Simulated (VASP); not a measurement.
Calculation: PBE GGA, VASP's PBE PAW potentials (set 64) (plane waves; VASP).

Input for VASP

INCAR:
```
SYSTEM = CsSnI3
PREC = Accurate
ENCUT = 520
EDIFF = 1E-7
NELM = 100
ALGO = Normal
LREAL = .FALSE.
LASPH = .TRUE.
ISMEAR = -5
GGA = PE
LMAXMIX = 4
LWAVE = .FALSE.
LCHARG = .TRUE.
LORBIT = 11
NEDOS = 601
ISIF = 2
LEFG = .TRUE.
```

POSCAR:
```
CsSnI3
1
    6.2408659768     0.0000000000     0.0000000000
    0.0000000000     6.2408659768     0.0000000000
    0.0000000000     0.0000000000     6.2408659768
Cs Sn I
1 1 3
Direct
  0.0000000000   0.0000000000   0.0000000000
  0.5000000000   0.5000000000   0.5000000000
  0.5000000000   0.0000000000   0.5000000000
  0.0000000000   0.5000000000   0.5000000000
  0.5000000000   0.5000000000   0.0000000000
```

### KPOINTS
```
Automatic mesh
0
Gamma
4 4 4
0 0 0
```

POTCAR, in this order: Cs_sv Sn_d I (PBE.64 set). Program: vasp_std.

Unless said otherwise, spin-orbit coupling is left out, though it shifts the bands of the heavy elements here.

What does the run give for the energy per atom (σ→0), band gap (on the k-mesh)?

```yaml
energy per atom (σ→0): -2.793 eV/atom
band gap (on the k-mesh): 0.38 eV
```

### OSZICAR
```
...
DAV:   9    -0.139629702361E+02    0.12870E-03   -0.25408E-03   646   0.393E-01    0.140E-01
DAV:  10    -0.139632674294E+02   -0.29719E-03   -0.10661E-03   610   0.203E-01    0.598E-02
DAV:  11    -0.139633181972E+02   -0.50768E-04   -0.35560E-04   610   0.131E-01    0.208E-02
DAV:  12    -0.139633218261E+02   -0.36289E-05   -0.33205E-05   652   0.383E-02    0.196E-02
DAV:  13    -0.139633210356E+02    0.79046E-06   -0.17339E-06   650   0.840E-03    0.637E-03
DAV:  14    -0.139633204867E+02    0.54895E-06   -0.12419E-06   678   0.836E-03    0.169E-03
DAV:  15    -0.139633204778E+02    0.88667E-08   -0.47269E-07   522   0.474E-03
   1 F= -.13963320E+02 E0= -.13963320E+02  d E =0.000000E+00
```

The compound is CsSnI3 in the cubic perovskite structure, the ideal cubic form; the compound distorts at low or room temperature. The cell is not fully relaxed at this level: a pressure of about 0.5 GPa remains, so the lattice constant is somewhat below the PBE equilibrium value.
